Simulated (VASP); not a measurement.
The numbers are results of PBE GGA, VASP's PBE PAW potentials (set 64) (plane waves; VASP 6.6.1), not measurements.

A VASP calculation is set up with these files.

File KPOINTS:
```
Automatic mesh
0
Gamma
3 5 1
0 0 0
```

**INCAR**
```
! general
SYSTEM =MgTe(110) slab
PREC   =Normal
ENCUT  =400
LREAL  =.FALSE.
LASPH  =.TRUE.

! electronic loop
EDIFF  =1E-5
NELM   =100
NELMIN =4
ALGO   =Normal
LMAXMIX=4

! smearing
ISMEAR =0
SIGMA  =0.05

! functional
GGA    =PE

! ions
IBRION =2
NSW    =50
ISIF   =2
EDIFFG =-0.03

! output
LWAVE  =.TRUE.
LCHARG =.FALSE.

! other
LDIPOL =.TRUE.
IDIPOL =3
DIPOL  =0.5 0.5 0.5
```

POSCAR:
```
MgTe(110) slab
1
    6.5078727226     0.0000000000     0.0000000000
    0.0000000000     4.6017614044     0.0000000000
   -0.0000000000    -0.0000000000    33.6123536897
Mg Te
8 8
Direct
  0.0000000000   0.0000000000   0.7395870000
  0.5000000000   0.5000000000   0.6711340000
  0.0000000000   0.0000000000   0.6026800000
  0.5000000000   0.5000000000   0.5342270000
  0.0000000000   0.0000000000   0.4657730000
  0.5000000000   0.5000000000   0.3973200000
  0.0000000000   0.0000000000   0.3288660000
  0.5000000000   0.5000000000   0.2604130000
  0.2500000000   0.0000000000   0.6711340000
  0.7500000000   0.5000000000   0.7395870000
  0.2500000000   0.0000000000   0.5342270000
  0.7500000000   0.5000000000   0.6026800000
  0.2500000000   0.0000000000   0.3973200000
  0.7500000000   0.5000000000   0.4657730000
  0.2500000000   0.0000000000   0.2604130000
  0.7500000000   0.5000000000   0.3288660000
```

POTCAR, in this order: Mg Te (PBE.64 set). Program: vasp_std.

Output of the run:

### OSZICAR
```
...
DAV:   3    -0.500111940663E+02    0.45838E-03   -0.65040E-03   608   0.355E-01    0.324E-01
DAV:   4    -0.500111797187E+02    0.14348E-04   -0.14281E-03   648   0.145E-01    0.148E-01
DAV:   5    -0.500110950907E+02    0.84628E-04   -0.15324E-04   592   0.793E-02    0.123E-01
DAV:   6    -0.500110503151E+02    0.44776E-04   -0.63146E-04   584   0.157E-01    0.768E-02
DAV:   7    -0.500111025275E+02   -0.52212E-04   -0.45406E-04   576   0.623E-02    0.185E-02
DAV:   8    -0.500111146428E+02   -0.12115E-04   -0.26450E-05   423   0.190E-02    0.199E-02
DAV:   9    -0.500111348500E+02   -0.20207E-04   -0.15311E-05   333   0.139E-02    0.214E-02
DAV:  10    -0.500111458151E+02   -0.10965E-04   -0.36891E-06   355   0.697E-03    0.120E-02
DAV:  11    -0.500111530282E+02   -0.72131E-05   -0.14471E-06   322   0.430E-03
   7 F= -.50011153E+02 E0= -.50011153E+02  d E =-.250746E-01
       N       E                     dE             d eps       ncg     rms          rms(c)
DAV:   1    -0.500113198012E+02   -0.17399E-03   -0.31770E-02   495   0.610E-01    0.892E-02
DAV:   2    -0.500114353030E+02   -0.11550E-03   -0.15489E-03   600   0.140E-01    0.417E-02
DAV:   3    -0.500114303050E+02    0.49980E-05   -0.76670E-05   592   0.387E-02    0.371E-02
DAV:   4    -0.500114301958E+02    0.10924E-06   -0.12974E-05   408   0.165E-02
   8 F= -.50011430E+02 E0= -.50011430E+02  d E =-.253517E-01
       N       E                     dE             d eps       ncg     rms          rms(c)
DAV:   1    -0.500193146427E+02   -0.78843E-02   -0.25741E-01   493   0.188E+00    0.277E-01
DAV:   2    -0.500206541445E+02   -0.13395E-02   -0.12913E-02   599   0.390E-01    0.115E-01
DAV:   3    -0.500207437706E+02   -0.89626E-04   -0.35578E-04   575   0.750E-02    0.880E-02
DAV:   4    -0.500208075425E+02   -0.63772E-04   -0.36273E-05   488   0.255E-02    0.504E-02
DAV:   5    -0.500208685376E+02   -0.60995E-04   -0.12155E-04   535   0.421E-02    0.182E-02
DAV:   6    -0.500208724951E+02   -0.39575E-05   -0.13047E-05   406   0.121E-02
   9 F= -.50020872E+02 E0= -.50020872E+02  d E =-.944230E-02
       N       E                     dE             d eps       ncg     rms          rms(c)
DAV:   1    -0.500226856192E+02   -0.18171E-02   -0.53667E-01   492   0.272E+00    0.406E-01
DAV:   2    -0.500254811874E+02   -0.27956E-02   -0.27369E-02   600   0.567E-01    0.159E-01
DAV:   3    -0.500256677603E+02   -0.18657E-03   -0.78502E-04   575   0.110E-01    0.123E-01
DAV:   4    -0.500257889740E+02   -0.12121E-03   -0.71336E-05   568   0.353E-02    0.728E-02
DAV:   5    -0.500259220090E+02   -0.13304E-03   -0.23967E-04   544   0.601E-02    0.273E-02
DAV:   6    -0.500259318656E+02   -0.98565E-05   -0.31510E-05   536   0.177E-02
  10 F= -.50025932E+02 E0= -.50025932E+02  d E =-.145017E-01
       N       E                     dE             d eps       ncg     rms          rms(c)
DAV:   1    -0.500314444904E+02   -0.55225E-02   -0.27768E-01   492   0.191E+00    0.291E-01
DAV:   2    -0.500328354674E+02   -0.13910E-02   -0.14205E-02   591   0.410E-01    0.104E-01
DAV:   3    -0.500328919458E+02   -0.56478E-04   -0.37511E-04   591   0.784E-02    0.813E-02
DAV:   4    -0.500329380171E+02   -0.46071E-04   -0.43893E-05   575   0.272E-02    0.447E-02
DAV:   5    -0.500329851661E+02   -0.47149E-04   -0.81425E-05   511   0.349E-02    0.143E-02
DAV:   6    -0.500329918973E+02   -0.67312E-05   -0.13011E-05   405   0.123E-02
  11 F= -.50032992E+02 E0= -.50032992E+02  d E =-.706003E-02
       N       E                     dE             d eps       ncg     rms          rms(c)
DAV:   1    -0.500334681177E+02   -0.48295E-03   -0.62793E-01   492   0.287E+00    0.445E-01
DAV:   2    -0.500365955549E+02   -0.31274E-02   -0.32208E-02   592   0.617E-01    0.158E-01
DAV:   3    -0.500367022657E+02   -0.10671E-03   -0.83147E-04   599   0.117E-01    0.123E-01
DAV:   4    -0.500367875810E+02   -0.85315E-04   -0.10145E-04   591   0.415E-02    0.657E-02
DAV:   5    -0.500368638564E+02   -0.76275E-04   -0.16294E-04   559   0.492E-02    0.205E-02
DAV:   6    -0.500368733963E+02   -0.95399E-05   -0.27258E-05   470   0.172E-02
  12 F= -.50036873E+02 E0= -.50036873E+02  d E =-.109415E-01
       N       E                     dE             d eps       ncg     rms          rms(c)
DAV:   1    -0.500391959697E+02   -0.23321E-02   -0.24640E-01   492   0.176E+00    0.256E-01
DAV:   2    -0.500403246902E+02   -0.11287E-02   -0.12976E-02   590   0.389E-01    0.101E-01
DAV:   3    -0.500403289502E+02   -0.42601E-05   -0.41609E-04   607   0.812E-02    0.830E-02
DAV:   4    -0.500403342551E+02   -0.53048E-05   -0.29595E-05   495   0.260E-02
  13 F= -.50040334E+02 E0= -.50040334E+02  d E =-.346086E-02
       N       E                     dE             d eps       ncg     rms          rms(c)
DAV:   1    -0.500403469762E+02   -0.18026E-04   -0.20182E-01   492   0.159E+00    0.227E-01
DAV:   2    -0.500412397243E+02   -0.89275E-03   -0.10532E-02   590   0.351E-01    0.943E-02
DAV:   3    -0.500412449336E+02   -0.52093E-05   -0.38465E-04   615   0.756E-02    0.759E-02
DAV:   4    -0.500412462150E+02   -0.12815E-05   -0.19940E-05   415   0.228E-02
  14 F= -.50041246E+02 E0= -.50041246E+02  d E =-.437282E-02
       N       E                     dE             d eps       ncg     rms          rms(c)
DAV:   1    -0.500423419382E+02   -0.10970E-02   -0.21246E-01   492   0.158E+00    0.229E-01
DAV:   2    -0.500433331464E+02   -0.99121E-03   -0.10921E-02   558   0.348E-01    0.790E-02
DAV:   3    -0.500433102201E+02    0.22926E-04   -0.18390E-04   600   0.645E-02    0.689E-02
DAV:   4    -0.500433068578E+02    0.33623E-05   -0.75684E-05   600   0.365E-02
  15 F= -.50043307E+02 E0= -.50043307E+02  d E =-.206064E-02
       N       E                     dE             d eps       ncg     rms          rms(c)
DAV:   1    -0.500429493563E+02    0.36086E-03   -0.27781E-01   492   0.180E+00    0.260E-01
DAV:   2    -0.500442272529E+02   -0.12779E-02   -0.14022E-02   571   0.395E-01    0.888E-02
DAV:   3    -0.500441982115E+02    0.29041E-04   -0.24075E-04   592   0.726E-02    0.759E-02
DAV:   4    -0.500441946103E+02    0.36011E-05   -0.96246E-05   600   0.413E-02
  16 F= -.50044195E+02 E0= -.50044195E+02  d E =-.294840E-02
       N       E                     dE             d eps       ncg     rms          rms(c)
DAV:   1    -0.500447669291E+02   -0.56872E-03   -0.25212E-01   492   0.174E+00    0.256E-01
DAV:   2    -0.500459613630E+02   -0.11944E-02   -0.13525E-02   575   0.389E-01    0.944E-02
DAV:   3    -0.500459466968E+02    0.14666E-04   -0.34136E-04   592   0.741E-02    0.738E-02
DAV:   4    -0.500459389041E+02    0.77927E-05   -0.24737E-05   423   0.217E-02
  17 F= -.50045939E+02 E0= -.50045939E+02  d E =-.174429E-02
       N       E                     dE             d eps       ncg     rms          rms(c)
DAV:   1    -0.500458039044E+02    0.14279E-03   -0.75447E-02   492   0.951E-01    0.143E-01
DAV:   2    -0.500461530337E+02   -0.34913E-03   -0.40142E-03   583   0.213E-01    0.471E-02
DAV:   3    -0.500461516184E+02    0.14153E-05   -0.11340E-04   600   0.420E-02    0.362E-02
DAV:   4    -0.500461504854E+02    0.11330E-05   -0.63805E-06   372   0.114E-02
  18 F= -.50046150E+02 E0= -.50046150E+02  d E =-.195588E-02
       N       E                     dE             d eps       ncg     rms          rms(c)
DAV:   1    -0.500461386353E+02    0.12983E-04   -0.16643E-01   492   0.140E+00    0.214E-01
DAV:   2    -0.500469162559E+02   -0.77762E-03   -0.88957E-03   567   0.315E-01    0.784E-02
DAV:   3    -0.500468968071E+02    0.19449E-04   -0.20630E-04   600   0.593E-02    0.670E-02
DAV:   4    -0.500468892692E+02    0.75380E-05   -0.25510E-05   462   0.205E-02
  19 F= -.50046889E+02 E0= -.50046889E+02  d E =-.738784E-03
```

**OUTCAR**
```
------------------------ aborting loop because EDIFF is reached ----------------------------------------
  FORCE on cell =-STRESS in cart. coord.  units (eV):
  Direction    XX          YY          ZZ          XY          YZ          ZX
  --------------------------------------------------------------------------------------
  Total       -0.6592763     -0.9890389     -0.3892458      0.0000000      0.0000000      0.0000000
  in kB       -1.0493394     -1.5742071     -0.6195445      0.0000000      0.0000000      0.0000000
  external PRESSURE =      -1.0810303 kB  Pullay stress =       0.0000000 kB
  volume of cell :     1006.61
      direct lattice vectors                 reciprocal lattice vectors
     6.507872723  0.000000000  0.000000000     0.153660043  0.000000000  0.000000000
     0.000000000  4.601761404  0.000000000     0.000000000  0.217308094  0.000000000
     0.000000000  0.000000000 33.612353690     0.000000000  0.000000000  0.029750966
  FREE ENERGIE OF THE ION-ELECTRON SYSTEM (eV)
  ---------------------------------------------------
  free  energy   TOTEN  =       -50.0468892692 eV

  energy  without entropy=      -50.0468892692  energy(sigma->0) =      -50.04688927

 reached required accuracy - stopping structural energy minimisation
```
(Selected blocks of OUTCAR.)

**CONTCAR**
```
MgTe(110) slab
   1.00000000000000
     6.5078727226000002    0.0000000000000000    0.0000000000000000
     0.0000000000000000    4.6017614044000004    0.0000000000000000
     0.0000000000000000    0.0000000000000000   33.6123536897000008
  Mg              Te
     8     8
Direct
     0.9389028936570494    0.0000000000000000    0.7232346068766955
     0.5147082482275384    0.5000000000000000    0.6753149651378417
     0.0112757838113660    0.0000000000000000    0.6011560150902120
     0.5116184474034521    0.5000000000000000    0.5357891447340412
     0.0116184474034523    0.0000000000000000    0.4642108552659588
     0.5112757838113658    0.5000000000000000    0.3988439849097881
     0.0147082482275382    0.0000000000000000    0.3246850348621583
     0.4389028936570498    0.5000000000000000    0.2767653931233044
     0.2629607983416795    0.0000000000000000    0.6698838506838485
     0.7401960431254929    0.5000000000000000    0.7457642745032418
     0.2614255992025393    0.0000000000000000    0.5331024264269627
     0.7589121862308823    0.5000000000000000    0.6045990348458637
     0.2589121862308824    0.0000000000000000    0.3954009651541360
     0.7614255992025393    0.5000000000000000    0.4668975735730373
     0.2401960431254930    0.0000000000000000    0.2542357254967578
     0.7629607983416794    0.5000000000000000    0.3301161493161515
```

The cell is a thin slab with vacuum, built from MgTe (zinc blende, whereas wurtzite is the usual form): (110) face.
